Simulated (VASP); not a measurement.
Consider the following.

```
Li3NaCl4
1.0
   -0.00150     5.20582     5.20434
    5.20582    -0.00150     5.20434
    2.60216     2.60216     0.00000
Na Cl Li
1 4 3
Cartesian
  2.60066   7.80798   5.20434
  2.60216   2.60216   2.68319
  5.12400   2.68248   5.20434
  2.68248   5.12400   5.20434
  5.20432   5.20432   7.72549
  5.20357   7.80723   7.80652
  2.60141   5.20507   2.60217
  5.20432   5.20432   5.20434
```

All values below come from PBEsol GGA, VASP's PBE PAW potentials (set 64) (plane waves; VASP 6.6.1). Run with 520 eV cut-off, 4×4×8 Γ-centred mesh, tetrahedra with Blöchl corrections, potentials Na_pv Cl Li_sv.

Q: Tabulate the total density of states (states/eV per cell) against energy (eV; zero at the valence-band maximum or, without a gap, the Fermi level).

A: 
(E (eV), DOS (states/eV)): (-9.94, 0.00); (-9.10, 0.00); (-8.38, 0.00); (-7.54, 0.00); (-6.70, 0.00); (-5.98, 0.00); (-5.14, 0.00); (-4.30, 0.00); (-3.58, 0.00); (-2.74, 0.44); (-1.90, 3.28); (-1.18, 8.84); (-0.34, 16.2); (0.50, 0.00); (1.22, 0.00); (2.06, 0.00); (2.90, 0.00); (3.62, 0.00); (4.46, 0.00); (5.30, 0.00); (6.02, 0.03); (6.86, 1.27); (7.70, 3.70); (8.42, 4.50)Only a few empty bands were computed, so the conduction-band densities towards the top of this range may be too low.
Within 2 eV below the valence-band maximum the largest weight inside VASP's projection spheres is Cl p.

The structure was generated: Li3NaCl4 was put into an ordered model structure (Cmmm), which need not be its known phase. It was relaxed first.
